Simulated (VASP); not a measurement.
OSZICAR of a VASP run on MgSe (space group P6_3mc):

**OSZICAR**
```
       N       E                     dE             d eps       ncg     rms          rms(c)
DAV:   1     0.482389789807E+02    0.48239E+02   -0.42091E+03  2160   0.286E+02
DAV:   2    -0.131891282381E+02   -0.61428E+02   -0.57112E+02  2640   0.729E+01
DAV:   3    -0.167229076645E+02   -0.35338E+01   -0.34949E+01  2708   0.168E+01
DAV:   4    -0.167459472252E+02   -0.23040E-01   -0.23036E-01  2548   0.150E+00
DAV:   5    -0.167461518696E+02   -0.20464E-03   -0.20464E-03  2596   0.142E-01    0.415E+00
DAV:   6    -0.161095498697E+02    0.63660E+00   -0.21453E-01  2404   0.171E+00    0.242E+00
DAV:   7    -0.160303641781E+02    0.79186E-01   -0.19897E-01  2552   0.124E+00    0.132E+00
DAV:   8    -0.160350891595E+02   -0.47250E-02   -0.13946E-02  2416   0.387E-01    0.717E-01
DAV:   9    -0.160332402143E+02    0.18489E-02   -0.10382E-03  2408   0.137E-01    0.193E-01
DAV:  10    -0.160333524868E+02   -0.11227E-03   -0.58103E-04  2520   0.619E-02    0.288E-02
DAV:  11    -0.160333651370E+02   -0.12650E-04   -0.11921E-05  2540   0.981E-03    0.238E-02
DAV:  12    -0.160333671047E+02   -0.19678E-05   -0.35844E-06  2492   0.576E-03    0.150E-03
DAV:  13    -0.160333672454E+02   -0.14065E-06   -0.28909E-07  2596   0.130E-03    0.288E-03
DAV:  14    -0.160333671714E+02    0.73972E-07   -0.35102E-08  2188   0.575E-04
   1 F= -.16033367E+02 E0= -.16033367E+02  d E =-.401133E-23
 imaginary and real dielectric function
```

Question: Which electronic solver shows in the log?

Answer: It is blocked Davidson (ALGO = Normal, or the opening steps of other solvers). The INCAR had ALGO = Normal.

Question: Can the final energy be trusted as converged?

Answer: The calculation finished and met its thresholds. It stopped with EDIFF = 1E-7, NELM = 100 (PBEsol GGA, plane waves, VASP's PBE PAW potentials (set 64)). The dielectric response may not be converged in the k-mesh; for small gaps it tends to come out too large.

The structure comes from a computed database's MgSe entry (P6_3mc); how it stands against other phases isn't given here. It was relaxed first.
